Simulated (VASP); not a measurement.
# LuPO4 (R-3m) in VASP: further runs

LuPO4 is run at these levels: PBEsol, r2SCAN+rVV10; tasks: single point.

Everything below comes from runs of VASP 6.6.1. Logs are shortened: lines on timing, memory, paths and dates and some standing lists are left out, and cuts for length are marked.

## Step 1: The cell of the first run

Symmetry: R-3m, No. 166, trigonal system. Conventional cell: a = 3.620 Å, b = 3.620 Å, c = 15.124 Å, α = 90.00°, β = 90.00°, γ = 120.00°. Within 3.0 Å of Lu (site symmetry -3m) lie 8 O at 2.27 to 2.28 Å. Within 2.2 Å of P (site symmetry -3m) lie 8 O at 1.65 to 2.10 Å. Within 2.3 Å of O (site symmetry 3m) lie 1 P at 1.65 Å and 3 Lu at 2.27 Å. O (site symmetry 3m) has 3 P at 2.10 Å and 9 O at 2.14 to 2.81 Å and 1 Lu at 2.28 Å within 2.9 Å.

## Step 2: Single point, PBEsol

File INCAR:

```
SYSTEM = LuPO4
PREC = Accurate ; ENCUT = 600
EDIFF = 1E-6 ; ISMEAR = -1
SIGMA = 0.03 ; LREAL = .False.
LASPH = .True. ; NELM = 120
ALGO = Normal ; ISIF = 2
LWAVE = .False. ; LCHARG = .True.
GGA = PS ; LELF = .True.
LVHAR = .True. ; NBANDS = 36
GGA_COMPAT = .False.
```

File KPOINTS:

```
regular mesh
0
Gamma
  6 6 6
  0 0 0
```

File POSCAR:

```
LuPO4
1.0
    1.8101990140      1.0451188866      5.0414649825
   -1.8101990140      1.0451188866      5.0414649825
    0.0000000000     -2.0902377775      5.0414649816
Lu P O
1 1 4
Direct
    0.0000000000      0.0000000000      0.0000000000
    0.5000000000      0.5000000000      0.5000000000
    0.6087975848      0.6087975848      0.6087975848
    0.8491709642      0.8491709642      0.8491709642
    0.1508290358      0.1508290358      0.1508290358
    0.3912024152      0.3912024152      0.3912024152
```

Potentials or basis: VASP PAW PBE potentials, release 64 (Lu, P, O).

Started as:

```sh
> cat potpaw_PBE.64/Lu/POTCAR potpaw_PBE.64/P/POTCAR potpaw_PBE.64/O/POTCAR > POTCAR
> mpirun -np 1 vasp_std > vasp.out
```

OUTCAR:

```text
SYSTEM = LuPO4
   PREC = Accurate
   ENCUT = 600
   EDIFF = 1E-6
   ISMEAR = -1
   LREAL = .False.
   LASPH = .True.
   NELM = 120
   ISIF = 2
   GGA = PS

 ion  position               nearest neighbor table
   1  0.000  0.000  0.000-   3 2.27   3 2.27   6 2.27   6 2.27   3 2.27   6 2.27   5 2.28   4 2.28
                             2 3.27   2 3.27   2 3.27   2 3.27   2 3.27   2 3.27
   2  0.500  0.500  0.500-   3 1.65   6 1.65   5 2.10   5 2.10   4 2.10   4 2.10   5 2.10   4 2.10
                             1 3.27   1 3.27   1 3.27   1 3.27   1 3.27   1 3.27
   3  0.609  0.609  0.609-   2 1.65   1 2.27   1 2.27   1 2.27
   4  0.849  0.849  0.849-   2 2.10   2 2.10   2 2.10   1 2.28
   5  0.151  0.151  0.151-   2 2.10   2 2.10   2 2.10   1 2.28
   6  0.391  0.391  0.391-   2 1.65   1 2.27   1 2.27   1 2.27

  LATTYP: Found a trigonal (rhomboedric) cell.
 ALAT       =     5.4576059886
 COS(alpha) =     0.7799718301

  Lattice vectors:

 A1 = (   1.8101990140,   1.0451188866,   5.0414649825)
 A2 = (  -1.8101990140,   1.0451188866,   5.0414649825)
 A3 = (   0.0000000000,  -2.0902377775,   5.0414649816)

Analysis of symmetry for initial positions (statically):
=====================================================================
 Subroutine PRICEL returns:
 Original cell was already a primitive cell.

 Routine SETGRP: Setting up the symmetry group for a
 trigonal (rhombohedral) supercell.

 Subroutine GETGRP returns: Found 12 space group operations
 (whereof 12 operations were pure point group operations)
 out of a pool of 12 trial point group operations.

The static configuration has the point symmetry D_3d.

Analysis of symmetry for dynamics (positions and initial velocities):
=====================================================================
 Subroutine PRICEL returns:
 Original cell was already a primitive cell.

 Routine SETGRP: Setting up the symmetry group for a
 trigonal (rhombohedral) supercell.

 Subroutine GETGRP returns: Found 12 space group operations
 (whereof 12 operations were pure point group operations)
 out of a pool of 12 trial point group operations.

The dynamic configuration has the point symmetry D_3d.

 Subroutine INISYM returns: Found 12 space group operations
 (whereof 12 operations are pure point group operations),
 and found     1 'primitive' translations

----------------------------------------------------------------------------------------

                                     Primitive cell

  volume of cell :      57.2269

  direct lattice vectors                    reciprocal lattice vectors
     1.810199014  1.045118887  5.041464982     0.276212724  0.159471490  0.066118347
    -1.810199014  1.045118887  5.041464982    -0.276212724  0.159471490  0.066118347
     0.000000000 -2.090237778  5.041464982     0.000000000 -0.318942981  0.066118347

  length of vectors
     5.457605989  5.457605989  5.457605989     0.325724210  0.325724210  0.325724210

  position of ions in fractional coordinates (direct lattice)
     0.000000000  0.000000000  0.000000000
     0.500000000  0.500000000  0.500000000
     0.608797585  0.608797585  0.608797585
     0.849170964  0.849170964  0.849170964
     0.150829036  0.150829036  0.150829036
     0.391202415  0.391202415  0.391202415

  ion indices of the primitive-cell ions
   primitive index   ion index
                 1           1
                 2           2
                 3           3
                 4           4
                 5           5
                 6           6

----------------------------------------------------------------------------------------

 KPOINTS: regular mesh

Automatic generation of k-mesh.
 Grid dimensions read from file:
 generate k-points for:    6    6    6

 Generating k-lattice:

  Cartesian coordinates                     Fractional coordinates (reciprocal lattice)
     0.046035454  0.026578582  0.011019725     0.166666667  0.000000000  0.000000000
    -0.046035454  0.026578582  0.011019725     0.000000000  0.166666667  0.000000000
     0.000000000 -0.053157163  0.011019725    -0.000000000 -0.000000000  0.166666667

  Length of vectors
     0.054287368  0.054287368  0.054287368

  Shift w.r.t. Gamma in fractional coordinates (k-lattice)
     0.000000000  0.000000000  0.000000000

 Subroutine IBZKPT returns following result:
 ===========================================

 Found     32 irreducible k-points:

 Following reciprocal coordinates:
            Coordinates               Weight
  0.000000  0.000000  0.000000      1.000000
  0.166667  0.000000  0.000000      6.000000
  0.333333 -0.000000  0.000000      6.000000
  0.500000  0.000000  0.000000      3.000000
  0.166667  0.166667  0.000000      6.000000
  0.333333  0.166667  0.000000     12.000000
[... 16 lines left out ...]
  0.500000  0.500000  0.166667      6.000000
 -0.333333  0.500000  0.166667     12.000000
 [... further k-points ...]
   k-points           NKPTS =     32   k-points in BZ     NKDIM =     32   number of bands    NBANDS=     36
   number of dos      NEDOS =    301   number of ions     NIONS =      6
   total plane-waves  NPLWV = 110592
   dimension x,y,z NGX =    48 NGY =   48 NGZ =   48
   dimension x,y,z NGXF=    96 NGYF=   96 NGZF=   96
   ions per type =               1   1   4
   NGX,Y,Z   is equivalent  to a cutoff of  14.62, 14.62, 14.62 a.u.
   NGXF,Y,Z  is equivalent  to a cutoff of  29.24, 29.24, 29.24 a.u.
 SYSTEM =  LuPO4
   PREC   = accura    normal or accurate (medium, high low for compatibility)
   ISTART =      0    job   : 0-new  1-cont  2-samecut
   ICHARG =      2    charge: 1-file 2-atom 10-const
   ISPIN  =      1    spin polarized calculation?
   LNONCOLLINEAR =      F non collinear calculations
   LSORBIT =      F    spin-orbit coupling
   LASPH  =      T    aspherical Exc in radial PAW
   ENCUT  =  600.0 eV  44.10 Ry    6.64 a.u.  10.90 10.90 10.90*2*pi/ulx,y,z
   NELM   =    120;   NELMIN=  2; NELMDL= -5     # of ELM steps
   EDIFF  = 0.1E-05   stopping-criterion for ELM
   LREAL  =      F    real-space projection
   EDIFFG = 0.1E-04   stopping-criterion for IOM
   NSW    =      0    number of steps for IOM
   IBRION =     -1    ionic relax: 0-MD 1-quasi-New 2-CG
   NFREE  =      0    steps in history (QN), initial steepest desc. (CG)
   ISIF   =      2    stress and relaxation
   ISYM   =      2    0-nonsym 1-usesym 2-fastsym
   POTIM  = 0.5000    time-step for ionic-motion
   TEBEG  =    0.0;   TEEND  =   0.0 temperature during run
   PSTRESS=    0.0 pullay stress
   NELECT =      54.0000    total number of electrons
   NUPDOWN=      -1.0000    fix difference up-down
   EMIN   =  10.00;   EMAX   =-10.00  energy-range for DOS
   EFERMI =   0.00;   METHOD = LEGACY
   ISMEAR =    -1;   SIGMA  =   0.03  broadening in eV -4-tet -1-fermi 0-gaus
   EFERMI_NEDOS =   21; number of points for ismear=-14 and -15
   IALGO  =     38    algorithm
   IMIX   =      4    mixing-type and parameters
     AMIX     =   0.40;   BMIX     =  1.00
     AMIX_MAG =   1.60;   BMIX_MAG =  1.00
  volume/ion in A,a.u.               =       9.54        64.36
  Fermi-wavevector in a.u.,A,eV,Ry     =   1.605731  3.034391 35.080873  2.578371
  Thomas-Fermi vector in A             =   2.702031
   LORBIT       =      0    0 simple, 1 ext, 2 COOP (PROOUT), +10 PAW based schemes
   GGA     = PS    functional components
   LHFCALC =     F    Hartree Fock is set to
   AEXX    =    0.0000 exact exchange contribution
   IVDW    =     0    specifies the selected vdW correction
   LEPSILON=     F    determine dielectric tensor
   LRPA    =     F    only Hartree local field effects (RPA)
 non-spin polarized calculation
  energy-cutoff  :      600.00
  volume of cell :       57.23
 maximum number of plane-waves:      1940
 NGX is ok and might be reduce to    48
   NGX = 21   NGY = 21   NGZ = 21

 number of electron      54.0000006 magnetization

 Free energy of the ion-electron system (eV)
  ---------------------------------------------------
  ext. energy  EPLUGINS =         0.00000000
  ---------------------------------------------------
  free energy    TOTEN  =       -43.66730948 eV

  energy without entropy =      -43.66719345  energy(sigma->0) =      -43.66725147

 E-fermi :   6.5970     XC(G=0): -12.6354

 val. band max:        6.4244677403   @ k =  -0.3333   0.3333   0.0000
 cond. band min:       6.6940182853   @ k =   0.0000   0.0000   0.0000
 fundamental gap:      0.2695505449
 Fermi energy:         6.5969802474

 k-point     1 :       0.0000    0.0000    0.0000
  band No.  band energies     occupation
      1     -49.0184      2.00000
      2     -19.9992      2.00000
      3     -19.7852      2.00000
      4     -19.7852      2.00000
      5     -16.1624      2.00000
      6     -13.7165      2.00000
[... 28 lines left out ...]
     35      14.6186      0.00000
     36      14.6216      0.00000

 k-point     2 :       0.1667    0.0000    0.0000
  band No.  band energies     occupation
      1     -49.0148      2.00000
      2     -19.9944      2.00000
      3     -19.9428      2.00000
      4     -19.8084      2.00000
      5     -15.8076      2.00000
      6     -13.8542      2.00000
[... 28 lines left out ...]
     35      14.6669      0.00000
     36      14.8381      0.00000

 k-point     3 :       0.3333   -0.0000    0.0000
  band No.  band energies     occupation
      1     -49.0074      2.00000
      2     -20.3191      2.00000
      3     -19.8644      2.00000
      4     -19.8542      2.00000
      5     -14.9822      2.00000
      6     -14.1225      2.00000
[... 28 lines left out ...]
     35      14.7573      0.00000
     36      15.0916      0.00000

 k-point     4 :       0.5000    0.0000    0.0000
  band No.  band energies     occupation
      1     -49.0037      2.00000
      2     -20.4672      2.00000
      3     -19.8768      2.00000
      4     -19.8179      2.00000
      5     -14.3500      2.00000
      6     -14.3033      2.00000
[... 28 lines left out ...]
     35      15.1627      0.00000
     36      15.1740      0.00000

 k-point     5 :       0.1667    0.1667    0.0000
  band No.  band energies     occupation
      1     -49.0147      2.00000
      2     -19.9827      2.00000
      3     -19.9613      2.00000
      4     -19.8086      2.00000
      5     -15.7818      2.00000
      6     -13.8660      2.00000
[... 655 lines left out ...]
 k-point    22 :      -0.1667    0.3333    0.1667
  band No.  band energies     occupation
      1     -49.0037      2.00000
      2     -20.3664      2.00000
      3     -19.9876      2.00000
      4     -19.8228      2.00000
      5     -14.7722      2.00000
      6     -13.8895      2.00000
[... 28 lines left out ...]
     35      14.4037      0.00000
     36      15.7359      0.00000

 k-point    23 :       0.5000    0.5000    0.1667
  band No.  band energies     occupation
      1     -49.0074      2.00000
      2     -20.2999      2.00000
      3     -19.9087      2.00000
      4     -19.8550      2.00000
      5     -15.0790      2.00000
      6     -13.8699      2.00000
[... 28 lines left out ...]
     35      14.8522      0.00000
     36      15.5580      0.00000

 k-point    24 :      -0.3333    0.5000    0.1667
  band No.  band energies     occupation
      1     -49.0037      2.00000
      2     -20.3575      2.00000
      3     -19.9904      2.00000
      4     -19.8415      2.00000
      5     -14.8294      2.00000
      6     -13.7869      2.00000
[... 28 lines left out ...]
     35      14.5203      0.00000
     36      16.0495      0.00000

 [... further k-points ...]

------------------------ aborting loop because EDIFF is reached ----------------------------------------

  FORCE on cell =-STRESS in cart. coord.  units (eV):
  Direction    XX          YY          ZZ          XY          YZ          ZX
  --------------------------------------------------------------------------------------
  -------------------------------------------------------------------------------------
  Total        0.0937173      0.0937173      0.4299867      0.0000000     -0.0000000      0.0000000
  in kB        2.6237985      2.6237985     12.0383103      0.0000000     -0.0000000      0.0000000
  external PRESSURE =       5.7619691 kB  Pullay stress =       0.0000000 kB

 VOLUME and BASIS-vectors are now :
 -----------------------------------------------------------------------------
  energy-cutoff  :      600.00
  volume of cell :       57.23
      direct lattice vectors                 reciprocal lattice vectors
     1.810199014  1.045118887  5.041464982     0.276212724  0.159471490  0.066118347
    -1.810199014  1.045118887  5.041464982    -0.276212724  0.159471490  0.066118347
     0.000000000 -2.090237778  5.041464982     0.000000000 -0.318942981  0.066118347

 POSITION                                       TOTAL-FORCE (eV/Angst)
 -----------------------------------------------------------------------------------
      0.00000      0.00000      0.00000        -0.000000     -0.000000      0.000000
      0.00000     -0.00000      7.56220        -0.000000     -0.000000      0.000000
      0.00000     -0.00000      9.20770         0.000000     -0.000000      0.002187
      0.00000     -0.00000     12.84320         0.000000      0.000000     -0.054688
      0.00000     -0.00000      2.28120         0.000000     -0.000000      0.054688
      0.00000     -0.00000      5.91670         0.000000      0.000000     -0.002187
 -----------------------------------------------------------------------------------
    total drift:                                0.000000     -0.000000      0.000000

  FREE ENERGIE OF THE ION-ELECTRON SYSTEM (eV)
  ---------------------------------------------------
  free  energy   TOTEN  =       -43.6673094839 eV

  energy  without entropy=      -43.6671934479  energy(sigma->0) =      -43.66725147
```

It took 6.2 min on 1 thread of Intel Xeon 8259CL, shared host; peak memory 0.4 GiB.

Results:

| Property | Result |
| --- | --- |
| Free energy | -43.6673 eV |
| Pressure | 0.6 GPa |
| Largest force | 0.055 eV/Å |
| Band gap on the k mesh | 0.27 eV (least direct gap 1.70 eV) |

Forces on the atoms (eV/Å):
```
Lu   0.000  0.000  0.000
P    0.000  0.000  0.000
O    0.000  0.000  0.002
O    0.000  0.000 -0.055
O    0.000  0.000  0.055
O    0.000  0.000 -0.002
```

Levels at points of the mesh, in eV from the valence-band top:
```
           k point  band 24  band 25  band 26  band 27  band 28  band 29  band 30  band 31
(0.00, 0.00, 0.00)    -3.30    -3.04    -1.98    -1.98     0.27     4.44     4.44     5.94
(0.50, 0.00, 0.00)    -3.52    -1.77    -1.15    -0.74     2.73     3.34     4.81     5.28
(0.50, 0.50, 0.00)    -2.95    -2.63    -0.75    -0.71     1.56     4.84     4.91     5.37
(0.50, 0.50, 0.50)    -3.38    -3.32    -3.32    -1.81     0.97     3.97     3.97     5.47
```

Caveat: the PAW data sets were made with another functional, which shifts forces and pressure a little; spin-orbit coupling is left out, which moves the levels of the heavy elements.

(Continued in part 2 of 2.)
